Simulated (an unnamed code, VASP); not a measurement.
## Sr2TeO: VASP beside the unnamed code

File INCAR:

```
PREC     = Accurate       # precision mode
ENCUT    = 600            # plane-wave cutoff, eV
EDIFF    = 1E-7           # SCF threshold, eV
ISMEAR   = 0              # smearing method
SIGMA    = 0.1            # smearing width, eV
LREAL    = False          # projectors in reciprocal space
LASPH    = True           # aspherical terms in the spheres
NELM     = 80             # most SCF steps
ALGO     = Normal         # electronic algorithm
ISIF     = 3              # what is computed and relaxed
LWAVE    = False          # write WAVECAR
LCHARG   = False          # write CHGCAR
GGA      = PE             # functional
IBRION   = 2              # ionic algorithm
NSW      = 90             # ionic steps
EDIFFG   = -0.04          # ionic threshold
```

The input KPOINTS:

```
regular mesh
0
Gamma
  4 4 4
```

Contents of POSCAR:

```
Sr2TeO
1.0
    4.8045401900      0.0000000000      0.0000000000
    0.0000000000      4.8045401900      0.0000000000
    0.0000000000      0.0000000000      4.1830545700
Sr Te O
2 1 1
Direct
    0.5000000000      0.0000000000      0.0000000000
    0.0000000000      0.5000000000      0.0000000000
    0.5000000000      0.5000000000      0.5000000000
    0.0000000000      0.0000000000      0.0000000000
```

Input for the unnamed code:

```yaml
crystal:
  lattice:
    - [4.80454019, 0.0, 0.0]
    - [0.0, 4.80454019, 0.0]
    - [0.0, 0.0, 4.18305457]
  atoms:
    - { symbol: Sr, position: [0.5, 0.0, 0.0] }
    - { symbol: Sr, position: [0.0, 0.5, 0.0] }
    - { symbol: Te, position: [0.5, 0.5, 0.5] }
    - { symbol: O, position: [0.0, 0.0, 0.0] }
basis:
  ecutwfc: 420
kpoints:
  mp_grid: { grid: [4, 4, 4] }
hamiltonian:
  xc: pbe
scf:
  occupations: { method: gaussian, width: 0.1 }
  lower_state_search: "off"
output:
  forces: true
  stress: true
  eigenvalues: true
relax:
  adjacent_minimum: "off"
  f_tol: 0.04
  max_steps: 70
  cell: { stress_tol: 0.4 }
```

Change from the starting cell: species swapped into the SrFeO2 type (P4/mmm, No. 123).

Alike in both runs: task relaxation of cell and atoms; functional PBE; k mesh 4 × 4 × 4; occupations gaussian, width 0.1 eV; no spin polarisation.

|  | VASP | unnamed code |
| --- | --- | --- |
| version | VASP 6.6.1 | unnamed code |
| potentials or method | VASP PAW PBE potentials, release 64 (Sr_sv, Te, O) | scalar-relativistic, plane waves, PAW |
| plane-wave cutoff (eV) | 600 | 420 |
| valence electrons in the cell | 32 | 42 |

|  | VASP | unnamed code | unnamed code less VASP |
| --- | --- | --- | --- |
| gap on the k mesh at the Fermi level, each at its own relaxed structure (eV) | 1.30 | 1.34 | +0.037 |
| relaxed volume (Å³/atom) | 29.25 | 29.03 | -0.217 |
| relaxed cell length with the largest relative difference (Å) | 4.601 | 4.585 | -0.0160 |
| energy change over the relaxation (meV/atom) | -160 | -152 | +8.8 |

The two sets of potentials don't hold the same shells in valence.

Caveats: the volume moved by over 15 %; spin-orbit coupling is left out, which moves the levels of the heavy elements. A k mesh can miss the band edges.

Time and hardware:

- unnamed code: 20 s of wall time on 1 thread of an Arm Neoverse V2, started by `dft run input.yaml --threads 1 --pin off --max-ram 2048MiB --backend cpu --events-out ev --progress --plain --runs-dir out`.

Each run was timed once on a shared host, so it is rough. The unnamed code's time covers its whole relaxation, of 7 steps. The unnamed code was a development build.
